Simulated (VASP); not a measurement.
# Ti3Sn2O10 (P1) in VASP: notebook, part 3 of 3

VASP 6.6.1.

## (4) Single point, PBEsol

This run uses another cell than the first one, of 11.07 Å³/atom, 1.058 times its volume.

The input, INCAR:

```
PREC = Accurate ; ENCUT = 520
EDIFF = 1E-7 ; ISMEAR = 0
SIGMA = 0.1 ; LREAL = Auto
LASPH = T ; NELM = 80
ALGO = Normal ; ISIF = 2
LWAVE = F ; LCHARG = F
GGA = PS ; ISYM = 0
NBANDS = 75
```

The input, KPOINTS:

```
Automatic mesh
0
Gamma
  2 2 2
  0.5 0.5 0.5
```

The input, POSCAR:

```
Ti3Sn2O10
1.0
   -4.9017269890     -0.5057173878      0.0351312846
   -1.9627117490      5.4060746358      2.9749540370
   -2.1628735160      2.0415762363     -4.8271476778
O Ti Sn
10 3 2
Direct
    0.5469136379      0.1984786711      0.9051817562
    0.2136741918      0.6048045981      0.5303076038
    0.7568772241      0.8086306669      0.0900688943
    0.6307219237      0.8314520503      0.5883687842
    0.0913946689      0.0262015353      0.2520583500
    1.0649348867      0.9894997983      0.6906792427
    0.5104254166      0.1607234415      0.3512155596
   -0.0341022767      0.3602564571      1.0013845723
    0.8365571831      0.3857814369      0.5228949428
    0.3878681407      0.6246278132      0.0730178629
    0.8795948428      1.0735923856      0.0193992678
    0.7289030615      0.1060958347      0.5753590772
    0.3817606229      0.8247165893      0.3714258801
    0.2155367661      0.3798054255      0.2274202229
    0.7989265703      0.5994195500      0.8006226767
```

Potentials or basis: VASP PAW PBE potentials, release 64 (O, Ti_sv, Sn_d).

Started as:

```sh
> cat potpaw_PBE.64/O/POTCAR potpaw_PBE.64/Ti_sv/POTCAR potpaw_PBE.64/Sn_d/POTCAR > POTCAR
> mpirun -np 1 vasp_std > vasp.out
```

OUTCAR:

```text
PREC = Accurate
   ENCUT = 520
   EDIFF = 1E-7
   ISMEAR = 0
   LREAL = Auto
   LASPH = T
   NELM = 80
   ISIF = 2
   GGA = PS
   ISYM = 0

 ion  position               nearest neighbor table
   1  0.547  0.198  0.905-  12 1.83  11 1.97  14 2.15
   2  0.214  0.605  0.530-  13 1.86  15 2.11  14 2.28
   3  0.757  0.809  0.090-  11 1.93  13 1.98  15 2.08
   4  0.631  0.831  0.588-  12 1.94  13 2.02  15 2.10
   5  0.091  0.026  0.252-  11 1.92  13 2.00  12 2.06  14 2.49
   6  0.065  0.989  0.691-  11 1.81  12 1.97  13 2.08
   7  0.510  0.161  0.351-  12 1.91  14 2.09  11 2.11  13 2.39
   8  0.966  0.360  0.001-  11 1.99  14 2.08  15 2.09
   9  0.837  0.386  0.523-  12 1.98  14 2.04  15 2.06
  10  0.388  0.625  0.073-  14 2.01  15 2.07  13 2.14
  11  0.880  0.074  0.019-   6 1.81   5 1.92   3 1.93   1 1.97   8 1.99   7 2.11  12 2.85  14 3.27
                            14 3.31
  12  0.729  0.106  0.575-   1 1.83   7 1.91   4 1.94   6 1.97   9 1.98   5 2.06  11 2.85
  13  0.382  0.825  0.371-   2 1.86   3 1.98   5 2.00   4 2.02   6 2.08  10 2.14   7 2.39
  14  0.216  0.380  0.227-  10 2.01   9 2.04   8 2.08   7 2.09   1 2.15   2 2.28   5 2.49  11 3.27
                            11 3.31  15 3.36  15 3.62  15 3.74
  15  0.799  0.599  0.801-   9 2.06  10 2.07   3 2.08   8 2.09   4 2.10   2 2.11  14 3.36  14 3.62
                            14 3.74

IMPORTANT INFORMATION: All symmetrisations will be switched off!
NOSYMM: (Re-)initialisation of all symmetry stuff for point group C_1.

----------------------------------------------------------------------------------------

                                     Primitive cell

  volume of cell :     166.0015

  direct lattice vectors                    reciprocal lattice vectors
    -4.901726989 -0.505717388  0.035131285    -0.193790489 -0.095834957  0.046298551
    -1.962711749  5.406074636  2.974954037    -0.014273660  0.142994740  0.066873195
    -2.162873516  2.041576236 -4.827147678    -0.010207186  0.087429680 -0.165611008
[... 127 lines left out ...]

 number of electron     124.0000000 magnetization

 Free energy of the ion-electron system (eV)
  ---------------------------------------------------
  ext. energy  EPLUGINS =         0.00000000
  ---------------------------------------------------
  free energy    TOTEN  =      -122.68554961 eV

  energy without entropy =     -122.68554961  energy(sigma->0) =     -122.68554961

 E-fermi :   5.3979     XC(G=0): -11.5715

 val. band max:        4.8392260146   @ k =   0.2500   0.2500   0.2500
 cond. band min:       7.6956817631   @ k =   0.2500  -0.2500   0.2500
 fundamental gap:      2.8564557485
 Fermi energy:         5.3979346092

 k-point     1 :       0.2500    0.2500    0.2500
  band No.  band energies     occupation
      1     -51.2714      2.00000
      2     -51.0122      2.00000
      3     -50.9738      2.00000
      4     -27.7342      2.00000
      5     -27.6866      2.00000
      6     -27.6286      2.00000
[... 297 lines left out ...]
     73       9.9477      0.00000
     74      10.2887      0.00000
 [bands above 74 left out]

------------------------ aborting loop because EDIFF is reached ----------------------------------------

  FORCE on cell =-STRESS in cart. coord.  units (eV):
  Direction    XX          YY          ZZ          XY          YZ          ZX
  --------------------------------------------------------------------------------------
  -------------------------------------------------------------------------------------
  Total        0.6700571      0.6831401      0.8534056      0.0165827     -0.0668093      0.0044459
  in kB        6.4671110      6.5933826      8.2367139      0.1600495     -0.6448152      0.0429100
  external PRESSURE =       7.0990692 kB  Pullay stress =       0.0000000 kB

 VOLUME and BASIS-vectors are now :
 -----------------------------------------------------------------------------
  energy-cutoff  :      520.00
  volume of cell :      166.00
      direct lattice vectors                 reciprocal lattice vectors
    -4.901726989 -0.505717388  0.035131285    -0.193790489 -0.095834957  0.046298551
    -1.962711749  5.406074636  2.974954037    -0.014273660  0.142994740  0.066873195
    -2.162873516  2.041576236 -4.827147678    -0.010207186  0.087429680 -0.165611008

 POSITION                                       TOTAL-FORCE (eV/Angst)
 -----------------------------------------------------------------------------------
     -5.02817      2.64440     -3.75977         0.028606      0.037103     -0.030104
     -3.38142      4.24422     -0.75310        -0.003663     -0.019751     -0.041793
     -5.49192      4.17263      1.99745        -0.027992      0.009476     -0.008246
     -5.99609      5.37712     -0.34445         0.001941     -0.017040     -0.014755
     -1.04459      0.61002     -1.13556        -0.019573      0.003534      0.013834
     -3.75425      6.72655     -0.38801        -0.017153     -0.044505      0.038342
     -3.57705      1.32779     -1.19929         0.028879      0.001447     -0.009263
     -5.44464      1.46193      1.09900         0.019094     -0.015662      0.007866
     -5.98871      2.73003     -1.34702         0.036224     -0.019011     -0.024565
     -3.28512      3.32970      1.51940         0.013149      0.008573      0.015187
     -4.49793     -0.00738      0.15619        -0.038766      0.049809     -0.046100
     -5.02555      1.37958     -2.43611         0.012016      0.003069      0.062620
     -4.29331      5.02371      0.67398        -0.021634      0.015250      0.050740
     -2.29383      2.40855      0.03968         0.002992      0.006162     -0.016774
     -6.82425      4.47101     -2.05341        -0.014121     -0.018454      0.003009
 -----------------------------------------------------------------------------------
    total drift:                               -0.012686      0.014700     -0.004502

  FREE ENERGIE OF THE ION-ELECTRON SYSTEM (eV)
  ---------------------------------------------------
  free  energy   TOTEN  =      -122.6855496126 eV

  energy  without entropy=     -122.6855496126  energy(sigma->0) =     -122.68554961
```

stdout:

```text
POSCAR found type information on POSCAR O TiSn
 POSCAR found :  3 types and      15 ions
 scaLAPACK will be used
 -----------------------------------------------------------------------------
|                                                                             |
|                                                                             |
|     You enforced a specific xc type in the INCAR file but a different       |
|     I HOPE YOU KNOW WHAT YOU ARE DOING!                                     |
|                                                                             |
 -----------------------------------------------------------------------------

 LDA part: xc-table for (Slater+PW92), standard interpolation
 POSCAR, INCAR and KPOINTS ok, starting setup
 FFT: planning ... GRIDC
 FFT: planning ... GRID_SOFT
 FFT: planning ... GRID
 WAVECAR not read
 entering main loop
```

Wall time 2 min (1 thread of Intel Xeon Platinum 8259CL at 2.50GHz (Skylake/Cascade Lake), shared host); peak memory 0.28 GiB.

What came out:

```yaml
Free_energy: -122.6855 eV
Pressure: 0.7 GPa
Largest_force: 0.078 eV/Å
Band_gap_on_the_k_mesh: 2.86 eV, indirect (least direct gap 2.91 eV)
```

Forces on the atoms (eV/Å):
```
O    0.029  0.037 -0.030
O   -0.004 -0.020 -0.042
O   -0.028  0.009 -0.008
O    0.002 -0.017 -0.015
O   -0.020  0.004  0.014
O   -0.017 -0.045  0.038
O    0.029  0.001 -0.009
O    0.019 -0.016  0.008
O    0.036 -0.019 -0.025
O    0.013  0.009  0.015
Ti  -0.039  0.050 -0.046
Ti   0.012  0.003  0.063
Ti  -0.022  0.015  0.051
Sn   0.003  0.006 -0.017
Sn  -0.014 -0.018  0.003
```

Caveat: the k mesh is coarse (spacing up to 0.69 Å⁻¹), so the values aren't converged; the PAW data sets were made with another functional, which shifts forces and pressure a little; spin-orbit coupling is left out, which moves the levels of the heavy elements. A k mesh can miss the band edges.
